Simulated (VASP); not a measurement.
All values below come from PBE GGA, VASP's PBE PAW potentials (set 64) (plane waves; VASP 6.6.1).

VASP ran on this input.

File POSCAR:
```
Ag(111) slab
1.0
  2.9327064122   0.0000000000   0.0000000000
 -1.4663526991   2.5397977564   0.0000000000
  0.0000000000   0.0000000000  24.7889581962
Ag
4
Direct
  0.0000000000   0.0000000000   0.3551040000
  0.6666670000   0.3333330000   0.4517010000
  0.3333330000   0.6666670000   0.5482990000
  0.0000000000   0.0000000000   0.6448960000
```

KPOINTS:
```
Automatic mesh
0
Gamma
11 11 1
```

### INCAR
```
SYSTEM = Ag(111) slab
PREC = Normal
ENCUT = 400
EDIFF = 1E-5
NELM = 100
ALGO = Normal
LREAL = .FALSE.
LASPH = .TRUE.
ISMEAR = 1
SIGMA = 0.1
GGA = PE
LMAXMIX = 4
LWAVE = .TRUE.
LCHARG = .FALSE.
NELMIN = 4
LDIPOL = .TRUE.
IDIPOL = 3
DIPOL = 0.5 0.5 0.5
IBRION = 2
ISIF = 2
NSW = 50
EDIFFG = -0.03
```

POTCAR, in this order: Ag (PBE.64 set). Program: vasp_std.

Output of the run:

### OUTCAR
```
 ion  position               nearest neighbor table
   1  0.000  0.000  0.355-   2 2.93   2 2.93   2 2.93
   2  0.667  0.333  0.452-   1 2.93   1 2.93   1 2.93   3 2.93   3 2.93   3 2.93
   3  0.333  0.667  0.548-   4 2.93   4 2.93   4 2.93   2 2.93   2 2.93   2 2.93
   4  0.000  0.000  0.645-   3 2.93   3 2.93   3 2.93
  LATTYP: Found a hexagonal cell.
 ALAT       =     2.9327064122
 C/A-ratio  =     8.4525877166
 Subroutine PRICEL returns:
 Original cell was already a primitive cell.
 Subroutine GETGRP returns: Found 12 space group operations
The static configuration has the point symmetry D_3d.
The dynamic configuration has the point symmetry D_3d.
 Subroutine INISYM returns: Found 12 space group operations
 Subroutine IBZKPT returns following result:
 Found     16 irreducible k-points:

 Following reciprocal coordinates:
            Coordinates               Weight
  0.000000  0.000000  0.000000      1.000000
  0.090909  0.000000  0.000000      6.000000
  0.181818  0.000000  0.000000      6.000000
  0.272727  0.000000  0.000000      6.000000
  0.363636  0.000000  0.000000      6.000000
  0.454545  0.000000  0.000000      6.000000
  0.090909  0.090909  0.000000      6.000000
  0.181818  0.090909  0.000000     12.000000
  0.272727  0.090909  0.000000     12.000000
  0.363636  0.090909  0.000000     12.000000
  0.454545  0.090909  0.000000      6.000000
  0.181818  0.181818  0.000000      6.000000
  0.272727  0.181818  0.000000     12.000000
  0.363636  0.181818  0.000000     12.000000
  0.272727  0.272727  0.000000      6.000000
  0.363636  0.272727  0.000000      6.000000
   k-points           NKPTS =     16   k-points in BZ     NKDIM =     16   number of bands    NBANDS=     26
   number of dos      NEDOS =    301   number of ions     NIONS =      4
   total plane-waves  NPLWV =  24696
   dimension x,y,z NGX =    14 NGY =   14 NGZ =  126
   dimension x,y,z NGXF=    28 NGYF=   28 NGZF=  252
   ions per type =               4
   PREC   = normal    normal or accurate (medium, high low for compatibility)
   ISTART =      0    job   : 0-new  1-cont  2-samecut
   ICHARG =      2    charge: 1-file 2-atom 10-const
   ISPIN  =      1    spin polarized calculation?
   LNONCOLLINEAR =      F non collinear calculations
   LSORBIT =      F    spin-orbit coupling
   INIWAV =      1    electr: 0-lowe 1-rand  2-diag
   ENCUT  =  400.0 eV  29.40 Ry    5.42 a.u.   4.78  4.78 40.42*2*pi/ulx,y,z
   NELM   =    100;   NELMIN=  4; NELMDL= -5     # of ELM steps
   EDIFF  = 0.1E-04   stopping-criterion for ELM
   LREAL  =      F    real-space projection
   NLSPLINE    = F    spline interpolate recip. space projectors
   LMAXMIX     =    4 max onsite mixed and CHGCAR
   VOSKOWN=      0    Vosko Wilk Nusair interpolation
   EDIFFG = -.3E-01   stopping-criterion for IOM
   NSW    =     50    number of steps for IOM
   NBLOCK =      1;   KBLOCK =     50    inner block; outer block
   IBRION =      2    ionic relax: 0-MD 1-quasi-New 2-CG
   NFREE  =      1    steps in history (QN), initial steepest desc. (CG)
   ISIF   =      2    stress and relaxation
   ISYM   =      2    0-nonsym 1-usesym 2-fastsym
   TEIN   =    0.0    initial temperature
   TEBEG  =    0.0;   TEEND  =   0.0 temperature during run
   SMASS  =  -3.00    Nose mass-parameter (am)
   PSTRESS=    0.0 pullay stress
   NELECT =      44.0000    total number of electrons
   EFERMI =   0.00;   METHOD = LEGACY
   ISMEAR =     1;   SIGMA  =   0.10  broadening in eV -4-tet -1-fermi 0-gaus
   IALGO  =     38    algorithm
   LDIAG  =      T    sub-space diagonalisation (order eigenvalues)
   IMIX   =      4    mixing-type and parameters
     AMIX     =   0.40;   BMIX     =  1.00
     AMIX_MAG =   1.60;   BMIX_MAG =  1.00
     AMIN     =   0.10
...
```

**OSZICAR**
```
       N       E                     dE             d eps       ncg     rms          rms(c)
DAV:   1     0.246221940881E+03    0.24622E+03   -0.17863E+04   844   0.118E+03
DAV:   2    -0.299085029061E+01   -0.24921E+03   -0.24279E+03  1050   0.273E+02
DAV:   3    -0.109211399708E+02   -0.79303E+01   -0.76320E+01   912   0.506E+01
DAV:   4    -0.110259470046E+02   -0.10481E+00   -0.10456E+00   978   0.598E+00
DAV:   5    -0.110279119352E+02   -0.19649E-02   -0.19648E-02   954   0.797E-01    0.827E+00
DAV:   6    -0.102431761959E+02    0.78474E+00   -0.30581E+00   864   0.145E+01    0.555E+00
DAV:   7    -0.102184694276E+02    0.24707E-01   -0.61859E-02   864   0.156E+00    0.312E+00
DAV:   8    -0.102099639025E+02    0.85055E-02   -0.73530E-03   884   0.115E+00    0.135E-01
DAV:   9    -0.102098561270E+02    0.10778E-03   -0.10654E-03   932   0.538E-01    0.506E-02
DAV:  10    -0.102097942376E+02    0.61889E-04   -0.15240E-04   932   0.108E-01    0.317E-02
DAV:  11    -0.102097214535E+02    0.72784E-04   -0.10484E-04   860   0.139E-01    0.201E-02
DAV:  12    -0.102097067506E+02    0.14703E-04   -0.28960E-05   622   0.798E-02    0.701E-03
DAV:  13    -0.102097697957E+02   -0.63045E-04   -0.19200E-05   578   0.175E-02    0.445E-03
DAV:  14    -0.102098062686E+02   -0.36473E-04   -0.47514E-06   582   0.163E-02    0.216E-03
DAV:  15    -0.102098582422E+02   -0.51974E-04   -0.39894E-06   564   0.650E-03    0.127E-03
DAV:  16    -0.102098725241E+02   -0.14282E-04   -0.11044E-06   564   0.441E-03    0.835E-04
DAV:  17    -0.102098769181E+02   -0.43940E-05   -0.66599E-07   548   0.280E-03
   1 F= -.10209877E+02 E0= -.10209721E+02  d E =-.102099E+02
       N       E                     dE             d eps       ncg     rms          rms(c)
DAV:   1    -0.102100554352E+02   -0.18291E-03   -0.84452E-02   834   0.161E+00    0.151E-02
DAV:   2    -0.102101062101E+02   -0.50775E-04   -0.50949E-04   870   0.195E-01    0.118E-02
DAV:   3    -0.102101061822E+02    0.27830E-07   -0.80056E-06   432   0.239E-02    0.799E-03
DAV:   4    -0.102101071281E+02   -0.94590E-06   -0.36148E-06   432   0.136E-02
   2 F= -.10210107E+02 E0= -.10209943E+02  d E =-.230210E-03
       N       E                     dE             d eps       ncg     rms          rms(c)
DAV:   1    -0.102100465347E+02    0.59648E-04   -0.76024E-01   832   0.483E+00    0.470E-02
DAV:   2    -0.102104972399E+02   -0.45071E-03   -0.46213E-03   848   0.588E-01    0.351E-02
DAV:   3    -0.102104927695E+02    0.44703E-05   -0.85375E-05   944   0.740E-02    0.236E-02
DAV:   4    -0.102104884391E+02    0.43304E-05   -0.19010E-05   462   0.361E-02
   3 F= -.10210488E+02 E0= -.10210306E+02  d E =-.611521E-03
```

OUTCAR:
```
------------------------ aborting loop because EDIFF is reached ----------------------------------------
  FORCE on cell =-STRESS in cart. coord.  units (eV):
  Direction    XX          YY          ZZ          XY          YZ          ZX
  --------------------------------------------------------------------------------------
  Total       -1.1045979     -1.1045975     -0.3716561     -0.0000002      0.0000000     -0.0000000
  in kB       -9.5849268     -9.5849230     -3.2249716     -0.0000019      0.0000000     -0.0000000
  external PRESSURE =      -7.4649405 kB  Pullay stress =       0.0000000 kB
  volume of cell :      184.64
      direct lattice vectors                 reciprocal lattice vectors
     2.932706412  0.000000000  0.000000000     0.340981967  0.196866001  0.000000000
    -1.466352699  2.539797756  0.000000000     0.000000000  0.393732138  0.000000000
     0.000000000  0.000000000 24.788958196     0.000000000  0.000000000  0.040340542
 POSITION                                       TOTAL-FORCE (eV/Angst)
 -----------------------------------------------------------------------------------
      0.00000      0.00000      8.81228        -0.000000      0.000000      0.017362
      1.46635      0.84660     11.19521        -0.000000      0.000000      0.029308
     -0.00000      1.69320     13.59375         0.000000     -0.000000     -0.029308
      0.00000      0.00000     15.97668        -0.000000      0.000000     -0.017362
 -----------------------------------------------------------------------------------
    total drift:                                0.000000      0.000000      0.000000
  FREE ENERGIE OF THE ION-ELECTRON SYSTEM (eV)
  ---------------------------------------------------
  free  energy   TOTEN  =       -10.2104884391 eV

  energy  without entropy=      -10.2099416740  energy(sigma->0) =      -10.21030618

 reached required accuracy - stopping structural energy minimisation
```
(Selected blocks of OUTCAR.)

**CONTCAR**
```
Ag(111) slab
   1.00000000000000
     2.9327064121999999    0.0000000000000000    0.0000000000000000
    -1.4663526991000000    2.5397977564000001    0.0000000000000000
     0.0000000000000000    0.0000000000000000   24.7889581961999994
  Ag
     4
Direct
     0.0000000000000000    0.0000000000000000    0.3554922559904697
     0.6666669999999968    0.3333330000000032    0.4516209561674900
     0.3333330000000032    0.6666669999999968    0.5483790438325099
     0.0000000000000000    0.0000000000000000    0.6445077440095304
```

### OUTCAR
```
 val. band max:        0.2162062028   @ k =   0.0909   0.0909   0.0000

 cond. band min:       0.4175260049   @ k =   0.3636   0.0000   0.0000


 Fermi energy:         0.2388477028

 k-point     1 :       0.0000    0.0000    0.0000
  band No.  band energies     occupation
      1      -6.8070      2.00000
      2      -5.9515      2.00000
      3      -5.6535      2.00000
      4      -5.4982      2.00000
      5      -4.3592      2.00000
      6      -4.3401      2.00000
      7      -4.3401      2.00000
      8      -4.2984      2.00000
      9      -4.2984      2.00000
     10      -4.1430      2.00000
     11      -4.0121      2.00000
     12      -4.0121      2.00000
     13      -3.9590      2.00000
     14      -3.9590      2.00000
     15      -3.3988      2.00000
     16      -3.3988      2.00000
     17      -3.2402      2.00000
     18      -3.2402      2.00000
     19      -2.9187      2.00000
     20      -2.8886      2.00000
     21      -2.8886      2.00000
     22      -2.7032      2.00000
     23      -2.7032      2.00000
     24      -0.5733      2.00000
     25       0.6717     -0.00000
     26       4.3549      0.00000

 k-point     2 :       0.0909    0.0000    0.0000
  band No.  band energies     occupation
      1      -6.5921      2.00000
      2      -5.7670      2.00000
      3      -5.5021      2.00000
      4      -5.3433      2.00000
      5      -4.4564      2.00000
      6      -4.4056      2.00000
      7      -4.3536      2.00000
      8      -4.2337      2.00000
      9      -4.2154      2.00000
     10      -4.1198      2.00000
     11      -4.0568      2.00000
     12      -4.0016      2.00000
     13      -3.9255      2.00000
     14      -3.8605      2.00000
     15      -3.6000      2.00000
     16      -3.4393      2.00000
     17      -3.4080      2.00000
     18      -3.2338      2.00000
     19      -3.0500      2.00000
     20      -2.9773      2.00000
     21      -2.8911      2.00000
     22      -2.6976      2.00000
...
```

The cell is a thin slab with vacuum, built from Ag (fcc): (111) face.
